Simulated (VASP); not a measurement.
Computed with LDA (Ceperley-Alder, Perdew-Zunger), VASP's LDA PAW potentials (set 64) (plane waves; VASP 6.6.1).

VASP ran on this input.

**KPOINTS**
```
Automatic
0
Gamma
  9 9 9
```

File POSCAR:
```
Mg2Si
1.0
  0.0000000000   2.9935010866   2.9935010866
  2.9935010866   0.0000000000   2.9935010866
  2.9935010866   2.9935010866   0.0000000000
Mg Si
2 1
direct
  0.2500000000   0.2500000000   0.2500000000
  0.7500000000   0.7500000000   0.7500000000
  0.0000000000   0.0000000000   0.0000000000
```

INCAR:
```
SYSTEM = Mg2Si
PREC = Accurate
ENCUT = 500
EDIFF = 1E-6
NELM = 100
ALGO = Normal
LREAL = .FALSE.
LASPH = .TRUE.
ISMEAR = 1
SIGMA = 0.1
LWAVE = .FALSE.
LCHARG = .FALSE.
IBRION = 2
ISIF = 3
NSW = 40
EDIFFG = -0.02
PSTRESS = 100
```

POTCAR, in this order: Mg Si (LDA.64 set). Program: vasp_std.

Output of the run:

### OSZICAR
```
       N       E                     dE             d eps       ncg     rms          rms(c)
DAV:   1     0.422199846854E+01    0.42220E+01   -0.27199E+03   560   0.701E+02
DAV:   2    -0.103024411594E+02   -0.14524E+02   -0.13683E+02   800   0.693E+01
DAV:   3    -0.105709191945E+02   -0.26848E+00   -0.26857E+00   728   0.104E+01
DAV:   4    -0.105720204595E+02   -0.11013E-02   -0.11013E-02   864   0.804E-01
DAV:   5    -0.105720244111E+02   -0.39516E-05   -0.39513E-05   792   0.305E-02    0.400E+00
DAV:   6    -0.100209067015E+02    0.55112E+00   -0.12485E+00   600   0.487E+00    0.231E+00
DAV:   7    -0.992710378866E+01    0.93803E-01   -0.43414E-01   768   0.297E+00    0.106E+00
DAV:   8    -0.992262448978E+01    0.44793E-02   -0.11347E-02   648   0.760E-01    0.186E-01
DAV:   9    -0.992249682248E+01    0.12767E-03   -0.50580E-04   824   0.120E-01    0.109E-01
DAV:  10    -0.992250071272E+01   -0.38902E-05   -0.50762E-05   752   0.421E-02    0.649E-02
DAV:  11    -0.992249906690E+01    0.16458E-05   -0.17346E-06   672   0.909E-03    0.123E-02
DAV:  12    -0.992249901860E+01    0.48308E-07   -0.20899E-07   432   0.270E-03
   1 F= -.65739422E+01 E0= -.65739203E+01  d E =-.657394E+01
```

OUTCAR:
```
------------------------ aborting loop because EDIFF is reached ----------------------------------------
  FORCE on cell =-STRESS in cart. coord.  units (eV):
  Direction    XX          YY          ZZ          XY          YZ          ZX
  --------------------------------------------------------------------------------------
  Total        3.3717024      3.3717024      3.3717024     -0.0000000      0.0000000      0.0000000
  in kB      100.6912101    100.6912101    100.6912101     -0.0000000      0.0000000      0.0000000
  external PRESSURE =       0.6912101 kB  Pullay stress =     100.0000000 kB
  volume of cell :       53.65
      direct lattice vectors                 reciprocal lattice vectors
     0.000000000  2.993501087  2.993501087    -0.167028501  0.167028501  0.167028501
     2.993501087  0.000000000  2.993501087     0.167028501 -0.167028501  0.167028501
     2.993501087  2.993501087  0.000000000     0.167028501  0.167028501 -0.167028501
  FREE ENERGIE OF THE ION-ELECTRON SYSTEM (eV)
  ---------------------------------------------------
  free  energy   TOTEN  =        -9.9224990186 eV

  energy  without entropy=       -9.9224332913  energy(sigma->0) =       -9.92247711
  enthalpy is  TOTEN    =        -6.5739421910 eV   P V=        3.3485568276

 reached required accuracy - stopping structural energy minimisation
```
(Selected blocks of OUTCAR.)

The compound is Mg2Si in the antifluorite structure. It was relaxed first under an external pressure of 10 GPa.
